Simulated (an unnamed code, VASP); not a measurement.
# TePtSe: VASP beside the unnamed code

One calculation is typed for both programs; each brings its own data sets. How far apart do they land? The cell is taken from a series of runs on this material, whose earlier steps may have relaxed, scaled, displaced or heated it; both programs get it as it stands.

Method: plane waves, with VASP 6.6.1 beside it; PBEsol, in the unnamed code.

### Step 1. Starting point

The cell holds 3 atoms: 1 Pt, 1 Se and 1 Te. Its edges and angles: a = 3.841 Å, b = 3.812 Å, c = 30.000 Å, α = 90.0°, β = 90.0°, γ = 120.2°. Vacuum lies along c.

### Step 2. VASP: zone-centre phonons, PBEsol, pair 1

Second derivatives magnify differences that forces hide, and they need a tight electronic threshold.

Lines of VASP's logs that name or quote its potential files are left out.

The input, INCAR:

```
SYSTEM = TePtSe
PREC = Accurate
ENCUT = 500
EDIFF = 1E-08
NELM = 120
ISMEAR = 0
SIGMA = 0.01
LREAL = .FALSE.
ALGO = Normal
GGA = PS
NBANDS = 17
LASPH = .TRUE.
LORBIT = 11
LWAVE = .FALSE.
LCHARG = .FALSE.
ISIF = 2
IBRION = 8
GGA_COMPAT = .FALSE.
EFERMI = MIDGAP
NELMDL = -8
KPAR = 2
```

The input, POSCAR:

```
TePtSe
1.0
    3.8405849639      0.0000000000      0.0000000000
   -1.9202924819      3.2927837027      0.0000000000
    0.0000000000      0.0000000000     30.0000000000
Pt Se Te
1 1 1
Direct
    0.0001187009      0.0002374019      0.3336414334
    0.3343996124      0.6687992248      0.3763972818
    0.6654816866      0.3309633733      0.2866279514
```

The input, KPOINTS:

```
Automatic mesh
0
Gamma
9 9 1
0 0 0
```

PAW data sets: Pt, Se and Te (PBE family, release 64).

Launch:

```sh
$ mpirun -np 2 vasp_std
```

Numbers of over 12 decimals in the logs are rounded to 6 here.

What it wrote:

```text
[banner, memory and clock lines left out]
running    2 mpi-ranks, on    1 nodes
 distrk:  each k-point on    1 cores,    2 groups
 distr:  one band on    1 cores,    1 groups

 POSCAR found type information on POSCAR PtSeTe
 POSCAR found :  3 types and       3 ions
|                                                                             |
|               ----> ADVICE to this user running VASP <----                  |
|                                                                             |
|     You enforced a specific xc type in the INCAR file but a different       |
|     [... a line on the potential file left out ...]
|     I HOPE YOU KNOW WHAT YOU ARE DOING!                                     |
|                                                                             |

 LDA part: xc-table for (Slater+PW92), standard interpolation
 POSCAR, INCAR and KPOINTS ok, starting setup
 FFT: planning ... GRIDC
 FFT: planning ... GRID_SOFT
 FFT: planning ... GRID
 WAVECAR not read
 entering main loop
       N       E                     dE             d eps       ncg     rms          rms(c)
DAV:   1     0.165214266307E+03    0.16521E+03   -0.64082E+03   850   0.860E+02
DAV:   2     0.299571038962E+01   -0.16222E+03   -0.15340E+03  1389   0.153E+02
DAV:   3    -0.157705009157E+02   -0.18766E+02   -0.18639E+02  1095   0.653E+01
DAV:   4    -0.160839432731E+02   -0.31344E+00   -0.31308E+00  1099   0.102E+01
DAV:   5    -0.160913997625E+02   -0.74565E-02   -0.74562E-02  1374   0.146E+00
DAV:   6    -0.160914390389E+02   -0.39276E-04   -0.39276E-04  1174   0.996E-02
DAV:   7    -0.160914406372E+02   -0.15983E-05   -0.15982E-05  1356   0.170E-02
DAV:   8    -0.160914406498E+02   -0.12618E-07   -0.12616E-07  1182   0.153E-03    0.128E+01
DAV:   9    -0.154778328751E+02    0.61361E+00   -0.40865E+00  1086   0.181E+01    0.773E+00
DAV:  10    -0.153621192287E+02    0.11571E+00   -0.12717E+00  1041   0.103E+01    0.300E+00
DAV:  11    -0.152976761382E+02    0.64443E-01   -0.13185E-01  1130   0.349E+00    0.711E-01
DAV:  12    -0.152940136808E+02    0.36625E-02   -0.34589E-02  1184   0.143E+00    0.239E-01
DAV:  13    -0.152940565019E+02   -0.42821E-04   -0.17866E-03  1165   0.302E-01    0.196E-01
DAV:  14    -0.152941829312E+02   -0.12643E-03   -0.37343E-04  1124   0.123E-01    0.814E-02
[...]
DAV:  25    -0.152942384078E+02   -0.75144E-06   -0.55784E-09  1038   0.463E-04    0.212E-04
DAV:  26    -0.152942397617E+02   -0.13539E-05   -0.31750E-08   910   0.481E-04    0.121E-04
DAV:  27    -0.152942400451E+02   -0.28335E-06   -0.29368E-09   973   0.150E-04    0.951E-05
DAV:  28    -0.152942403951E+02   -0.34998E-06   -0.31948E-09   859   0.144E-04    0.267E-05
DAV:  29    -0.152942405222E+02   -0.12714E-06   -0.67117E-10   864   0.716E-05    0.400E-05
DAV:  30    -0.152942405629E+02   -0.40714E-07    0.21255E-10   863   0.580E-05    0.170E-05
DAV:  31    -0.152942405780E+02   -0.15068E-07    0.43706E-10   898   0.231E-05    0.546E-06
DAV:  32    -0.152942405840E+02   -0.60388E-08    0.47707E-10   842   0.165E-05
   1 F= -.15294241E+02 E0= -.15294241E+02  d E =0.000000E+00
 Linear response reoptimize wavefunctions to high precision
DAV:   1    -0.152942405857E+02   -0.17242E-08    0.49858E-10   920   0.742E-06
DAV:   2    -0.152942405857E+02    0.50932E-10    0.50458E-10   902   0.175E-06
 Linear response DOF=           9
 Linear response progress:
  Degree of freedom:   1/  9
       N       E                     dE             d eps       ncg     rms          rms(c)
RMM:   1    -0.254299705681E+00   -0.25430E+00   -0.24967E-01  2577   0.332E+00
RMM:   2    -0.248606537563E+00    0.56932E-02   -0.73900E-03  2133   0.510E-01    0.201E-01
RMM:   3    -0.248433961172E+00    0.17258E-03   -0.43722E-04  2118   0.128E-01    0.121E-01
RMM:   4    -0.248912427673E+00   -0.47847E-03   -0.70699E-04  2224   0.145E-01    0.213E-02
RMM:   5    -0.248871194863E+00    0.41233E-04   -0.46813E-05  2260   0.422E-02    0.932E-03
[...]
RMM:  16    -0.284076723665E+00   -0.72514E-07   -0.55608E-08  1612   0.482E-05    0.380E-06
RMM:  17    -0.284076749952E+00   -0.26287E-07   -0.77462E-09  1670   0.546E-05    0.358E-06
RMM:  18    -0.284076739056E+00    0.10896E-07   -0.36102E-08  1559   0.316E-05    0.121E-06
RMM:  19    -0.284076729640E+00    0.94159E-08   -0.88017E-09  1491   0.270E-05    0.624E-07
 first order change of Fermi-energy  -0.61307E+00
 force on displaced ion       1 direction 3 :  -0.000  -0.090 -15.353
 Linear response progress:
  Degree of freedom:   4/  9
       N       E                     dE             d eps       ncg     rms          rms(c)
RMM:   1    -0.768207286330E-01   -0.76821E-01    0.66589E-02  3327   0.148E+00
RMM:   2    -0.761024200532E-01    0.71831E-03   -0.25741E-03  2211   0.256E-01    0.105E-01
RMM:   3    -0.760797351778E-01    0.22685E-04   -0.11731E-04  2305   0.554E-02    0.596E-02
RMM:   4    -0.760983221308E-01   -0.18587E-04   -0.31301E-05  2352   0.337E-02    0.621E-03
RMM:   5    -0.760917894932E-01    0.65326E-05   -0.63120E-07  2486   0.618E-03    0.223E-03
RMM:   6    -0.760862209664E-01    0.55685E-05   -0.13366E-07  2484   0.228E-03    0.423E-04
RMM:   7    -0.760866064753E-01   -0.38551E-06    0.23044E-09  2524   0.646E-04    0.200E-04
[...]
RMM:   1    -0.112845606490E+00   -0.11285E+00    0.59396E-02  1932   0.139E+00
RMM:   2    -0.112006988383E+00    0.83862E-03   -0.22767E-03  1375   0.246E-01    0.168E-01
RMM:   3    -0.111828136639E+00    0.17885E-03   -0.15092E-04  1502   0.570E-02    0.105E-01
RMM:   4    -0.111743021275E+00    0.85115E-04   -0.10380E-04  1502   0.503E-02    0.192E-02
RMM:   5    -0.111741756133E+00    0.12651E-05   -0.16813E-05  1524   0.191E-02    0.890E-03
RMM:   6    -0.111758559297E+00   -0.16803E-04   -0.15380E-06  1501   0.580E-03    0.338E-03
RMM:   7    -0.111764848284E+00   -0.62890E-05   -0.20752E-07  1530   0.218E-03    0.105E-03
RMM:   8    -0.111763987771E+00    0.86051E-06   -0.84002E-08  1516   0.130E-03    0.541E-04
RMM:   9    -0.111766729212E+00   -0.27414E-05   -0.33295E-08  1513   0.501E-04    0.210E-04
RMM:  10    -0.111769583113E+00   -0.28539E-05   -0.48335E-08  1508   0.406E-04    0.129E-04
RMM:  11    -0.111771172808E+00   -0.15897E-05   -0.10464E-07  1556   0.274E-04    0.830E-05
RMM:  12    -0.111772570764E+00   -0.13980E-05   -0.79489E-08  1592   0.360E-04    0.579E-05
RMM:  13    -0.111772974346E+00   -0.40358E-06   -0.28646E-07  1625   0.179E-04    0.312E-05
RMM:  14    -0.111773072100E+00   -0.97754E-07   -0.33108E-08  1643   0.125E-04    0.229E-05
RMM:  15    -0.111773048066E+00    0.24034E-07   -0.85663E-08  1620   0.803E-05    0.144E-05
RMM:  16    -0.111773066887E+00   -0.18821E-07   -0.11733E-07  1664   0.704E-05    0.557E-06
RMM:  17    -0.111773090058E+00   -0.23171E-07   -0.63535E-08  1601   0.401E-05    0.361E-06
RMM:  18    -0.111773101121E+00   -0.11063E-07    0.31175E-08  1607   0.368E-05    0.118E-06
RMM:  19    -0.111773106827E+00   -0.57054E-08   -0.28545E-08  1492   0.290E-05    0.847E-07
 first order change of Fermi-energy   0.37417E+00
 force on displaced ion       2 direction 3 :  -0.000  -0.032  -9.333
 Linear response progress:
  Degree of freedom:   7/  9
       N       E                     dE             d eps       ncg     rms          rms(c)
RMM:   1    -0.409283233791E-01   -0.40928E-01    0.32244E-02  3441   0.105E+00
RMM:   2    -0.405517816687E-01    0.37654E-03   -0.19563E-03  2322   0.219E-01    0.906E-02
RMM:   3    -0.405020638307E-01    0.49718E-04   -0.92943E-05  2238   0.546E-02    0.580E-02
RMM:   4    -0.404555818339E-01    0.46482E-04   -0.25542E-05  2367   0.298E-02    0.796E-03
RMM:   5    -0.404468250963E-01    0.87567E-05   -0.12941E-06  2471   0.642E-03    0.386E-03
RMM:   6    -0.404404287467E-01    0.63963E-05   -0.32042E-07  2476   0.265E-03    0.128E-03
RMM:   7    -0.404399602473E-01    0.46850E-06   -0.11851E-08  2523   0.706E-04    0.625E-04
RMM:   8    -0.404398585010E-01    0.10175E-06    0.12723E-08  2530   0.287E-04    0.249E-04
RMM:   9    -0.404398296174E-01    0.28884E-07    0.66755E-09  2535   0.116E-04    0.857E-05
RMM:  10    -0.404398356082E-01   -0.59908E-08   -0.32658E-08  2487   0.659E-05    0.133E-05
 first order change of Fermi-energy  -0.65837E-03
 force on displaced ion       3 direction 1 :  -8.734  -0.000  -0.000
 Linear response progress:
  Degree of freedom:   8/  9
       N       E                     dE             d eps       ncg     rms          rms(c)
RMM:   1    -0.408373056560E-01   -0.40837E-01    0.30364E-02  2103   0.105E+00
RMM:   2    -0.403595175764E-01    0.47779E-03   -0.19557E-03  1416   0.219E-01    0.898E-02
RMM:   3    -0.403092144769E-01    0.50303E-04   -0.91545E-05  1369   0.545E-02    0.575E-02
RMM:   4    -0.402617209985E-01    0.47493E-04   -0.24010E-05  1435   0.294E-02    0.812E-03
RMM:   5    -0.402529408819E-01    0.87801E-05   -0.92875E-07  1513   0.644E-03    0.381E-03
RMM:   6    -0.402474898712E-01    0.54510E-05   -0.15017E-07  1513   0.253E-03    0.169E-03
RMM:   7    -0.402461104650E-01    0.13794E-05   -0.44736E-08  1518   0.914E-04    0.915E-04
RMM:   8    -0.402459784081E-01    0.13206E-06   -0.35114E-09  1524   0.489E-04    0.299E-04
RMM:   9    -0.402458944633E-01    0.83945E-07    0.18377E-08  1551   0.160E-04    0.742E-05
RMM:  10    -0.402458839675E-01    0.10496E-07    0.21736E-09  1555   0.704E-05    0.288E-05
RMM:  11    -0.402458948824E-01   -0.10915E-07   -0.11389E-10  1540   0.476E-05    0.524E-06
RMM:  12    -0.402459087939E-01   -0.13912E-07   -0.17823E-08  1579   0.288E-05    0.444E-06
RMM:  13    -0.402459186555E-01   -0.98616E-08    0.99524E-09  1509   0.244E-05    0.117E-06
 first order change of Fermi-energy  -0.42527E+00
 force on displaced ion       3 direction 2 :  -0.000  -8.793  -0.041
 Linear response progress:
  Degree of freedom:   9/  9
       N       E                     dE             d eps       ncg     rms          rms(c)
RMM:   1    -0.788008314918E-01   -0.78801E-01    0.28313E-02  1999   0.104E+00
RMM:   2    -0.777167946337E-01    0.10840E-02   -0.15040E-03  1405   0.214E-01    0.150E-01
RMM:   3    -0.775215530031E-01    0.19524E-03   -0.13744E-04  1461   0.607E-02    0.101E-01
RMM:   4    -0.774151690108E-01    0.10638E-03   -0.12819E-04  1545   0.521E-02    0.260E-02
RMM:   5    -0.774030005552E-01    0.12168E-04   -0.24612E-05  1515   0.218E-02    0.125E-02
RMM:   6    -0.774176590612E-01   -0.14659E-04   -0.31705E-06  1524   0.870E-03    0.590E-03
RMM:   7    -0.774221220534E-01   -0.44630E-05   -0.34044E-07  1532   0.283E-03    0.173E-03
RMM:   8    -0.774231156574E-01   -0.99360E-06   -0.15243E-07  1537   0.181E-03    0.120E-03
RMM:   9    -0.774250894659E-01   -0.19738E-05   -0.19275E-08  1544   0.763E-04    0.716E-04
RMM:  10    -0.774267501553E-01   -0.16607E-05    0.78573E-09  1509   0.335E-04    0.549E-04
RMM:  11    -0.774314934127E-01   -0.47433E-05   -0.38240E-08  1574   0.771E-04    0.208E-04
RMM:  12    -0.774330367022E-01   -0.15433E-05    0.12146E-07  1612   0.342E-04    0.193E-04
RMM:  13    -0.774340634600E-01   -0.10268E-05    0.29938E-08  1607   0.309E-04    0.671E-05
RMM:  14    -0.774341112333E-01   -0.47773E-07   -0.58580E-07  1653   0.134E-04    0.271E-05
RMM:  15    -0.774341936776E-01   -0.82444E-07   -0.29285E-07  1680   0.155E-04    0.243E-05
RMM:  16    -0.774342117580E-01   -0.18080E-07   -0.16328E-07  1665   0.732E-05    0.273E-05
RMM:  17    -0.774342590135E-01   -0.47256E-07   -0.77539E-09  1684   0.677E-05    0.471E-06
RMM:  18    -0.774342861828E-01   -0.27169E-07    0.61905E-08  1665   0.532E-05    0.676E-06
RMM:  19    -0.774342920326E-01   -0.58497E-08    0.37089E-08  1530   0.360E-05    0.383E-06
 first order change of Fermi-energy   0.23891E+00
 force on displaced ion       3 direction 3 :  -0.000  -0.042 -10.043
 Linear response finished
```

Hardware: 2 MPI ranks of AMD EPYC 9R45 (Zen 5), shared host.

Parts of OUTCAR (step 2):

```text
ion  position               nearest neighbor table
   1  0.000  0.000  0.334-   2 2.55   2 2.55   2 2.55   3 2.62   3 2.62   3 2.62
   2  0.334  0.669  0.376-   1 2.55   1 2.55   1 2.55
   3  0.665  0.331  0.287-   1 2.62   1 2.62   1 2.62

  LATTYP: Found a base centered orthorhombic cell.
 ALAT       =     3.8405849639
 B/A-ratio  =     1.7147302995
 C/A-ratio  =     7.8113100692

 Subroutine GETGRP returns: Found  2 space group operations
 (whereof  2 operations were pure point group operations)

The static configuration has the point symmetry C_1h.

 Found     25 irreducible k-points:

   k-points           NKPTS =     25   k-points in BZ     NKDIM =     25   number of bands    NBANDS=     17

   dimension x,y,z NGX =    28 NGY =   28 NGZ =  224
   dimension x,y,z NGXF=    56 NGYF=   56 NGZF=  448

   ENCUT  =  500.0 eV  36.75 Ry    6.06 a.u.   7.00  6.95 54.70*2*pi/ulx,y,z

   NELECT =      22.0000    total number of electrons

 k-points in reciprocal lattice and weights: Automatic mesh
   0.00000000  0.00000000  0.00000000       0.012
   0.11111111  0.00000000  0.00000000       0.049
   0.22222222  0.00000000  0.00000000       0.049
   0.33333333  0.00000000  0.00000000       0.049
   0.44444444  0.00000000  0.00000000       0.049
   0.00000000  0.11111111  0.00000000       0.025
   0.11111111  0.11111111  0.00000000       0.049
   0.22222222  0.11111111  0.00000000       0.049
   0.33333333  0.11111111  0.00000000       0.049
[...]
0.00000000  0.44444444  0.00000000       0.025
   0.11111111  0.44444444  0.00000000       0.025

 average (electrostatic) potential at core
       1 -77.2089       2 -61.1026       3 -97.3249

  Total        0.1438256      0.5265008     -0.0109466      0.0000000     -0.0005800     -0.0000000
  in kB        0.6073864      2.2234521     -0.0462284      0.0000000     -0.0024494     -0.0000000
  external PRESSURE =       0.9282034 kB  Pullay stress =       0.0000000 kB

  energy-cutoff  :      500.00
  volume of cell :      379.39
      direct lattice vectors                 reciprocal lattice vectors
     3.840584964  0.000000000  0.000000000     0.260377002  0.151847204  0.000000000
    -1.920292482  3.292783703  0.000000000     0.000000000  0.303694409  0.000000000
     0.000000000  0.000000000 30.000000000     0.000000000  0.000000000  0.033333333

 POSITION                                       TOTAL-FORCE (eV/Angst)
 -----------------------------------------------------------------------------------
     -0.00000      0.00078     10.00924        -0.000000     -0.000591     -0.006706
      0.00000      2.20221     11.29192         0.000000      0.000057      0.005040
      1.92029      1.08979      8.59884         0.000000      0.000533      0.001666
 -----------------------------------------------------------------------------------
    total drift:                                0.000000      0.000024     -0.000242

 Eigenvectors and eigenvalues of the dynamical matrix
 ----------------------------------------------------

   1 f  =    6.323086 THz    39.729124 2PiTHz  210.915459 cm-1    26.150172 meV
             X         Y         Z           dx          dy          dz
     -0.000000  0.000782 10.009243    -0.000000   -0.044327   -0.638519
      0.000000  2.202211 11.291918     0.000000    0.037769    0.737927
      1.920292  1.089791  8.598839     0.000000    0.025087    0.209135

   2 f  =    6.060962 THz    38.082148 2PiTHz  202.171936 cm-1    25.066114 meV
             X         Y         Z           dx          dy          dz
     -0.000000  0.000782 10.009243    -0.000000   -0.699208    0.037971
      0.000000  2.202211 11.291918     0.000000    0.587490   -0.050960
      1.920292  1.089791  8.598839     0.000000    0.402341   -0.006822

   3 f  =    6.012364 THz    37.776798 2PiTHz  200.550881 cm-1    24.865129 meV
             X         Y         Z           dx          dy          dz
     -0.000000  0.000782 10.009243    -0.702680    0.000000   -0.000000
      0.000000  2.202211 11.291918     0.579718   -0.000000    0.000000
      1.920292  1.089791  8.598839     0.412514   -0.000000    0.000000

   4 f  =    5.233651 THz    32.884001 2PiTHz  174.575817 cm-1    21.644633 meV
             X         Y         Z           dx          dy          dz
     -0.000000  0.000782 10.009243     0.000000   -0.003996    0.324270
      0.000000  2.202211 11.291918     0.000000    0.012010    0.506314
      1.920292  1.089791  8.598839    -0.000000   -0.004501   -0.798946

   5 f  =    4.572763 THz    28.731515 2PiTHz  152.530945 cm-1    18.911418 meV
             X         Y         Z           dx          dy          dz
     -0.000000  0.000782 10.009243     0.000000    0.153102   -0.003022
      0.000000  2.202211 11.291918     0.000000    0.675754   -0.005900
      1.920292  1.089791  8.598839    -0.000000   -0.720972    0.008489

   6 f  =    4.545301 THz    28.558967 2PiTHz  151.614916 cm-1    18.797845 meV
             X         Y         Z           dx          dy          dz
     -0.000000  0.000782 10.009243    -0.143878    0.000000   -0.000000
      0.000000  2.202211 11.291918    -0.683573    0.000000   -0.000000
      1.920292  1.089791  8.598839     0.715561   -0.000000    0.000000

   7 f/i=    0.000292 THz     0.001833 2PiTHz    0.009731 cm-1     0.001206 meV
             X         Y         Z           dx          dy          dz
     -0.000000  0.000782 10.009243    -0.000000    0.693432    0.069567
      0.000000  2.202211 11.291918    -0.000000    0.441222    0.044249
      1.920292  1.089791  8.598839    -0.000000    0.560812    0.056283

   8 f/i=    0.001008 THz     0.006335 2PiTHz    0.033634 cm-1     0.004170 meV
             X         Y         Z           dx          dy          dz
     -0.000000  0.000782 10.009243     0.696806   -0.000000    0.000000
      0.000000  2.202211 11.291918     0.443459   -0.000000    0.000000
      1.920292  1.089791  8.598839     0.563742   -0.000000    0.000000

   9 f/i=    0.001009 THz     0.006337 2PiTHz    0.033643 cm-1     0.004171 meV
             X         Y         Z           dx          dy          dz
     -0.000000  0.000782 10.009243     0.000000    0.069560   -0.693435
      0.000000  2.202211 11.291918     0.000000    0.044327   -0.441045
      1.920292  1.089791  8.598839     0.000000    0.056229   -0.560947

 ELASTIC MODULI CONTR FROM IONIC RELAXATION (kBar)
 Direction    XX          YY          ZZ          XY          YZ          ZX
 --------------------------------------------------------------------------------
 XX        -159.3542    -82.1893   -147.3762     -0.0000     70.9009      0.0000
 YY         -82.1893   -164.8188   -148.1759     -0.0000    -75.5630     -0.0000
 ZZ        -147.3762   -148.1759   -179.7700     -0.0000     -0.3129     -0.0000
 XY          -0.0000     -0.0000     -0.0000    -41.7226     -0.0000     70.3057
 YZ          70.9009    -75.5630     -0.3129     -0.0000   -135.4791     -0.0000
 ZX           0.0000     -0.0000     -0.0000     70.3057     -0.0000   -119.4426
 --------------------------------------------------------------------------------
```

[end of part 1 of 2]

[Lines on the potential files, build, host, timing and source positions are cut from VASP's logs without a mark.]

[Logs are printed without paths, hosts, clocks, repeated set-up lines and the standing remarks that a program may print on its own settings, such as how far it seeks lower states.]

[Hosts, paths, dates, database ids (printed as entryN), source tags and the programs' standing remarks are cut or masked in the printed files.]

[VASP runs that did not converge can be left out without a line of their own.]
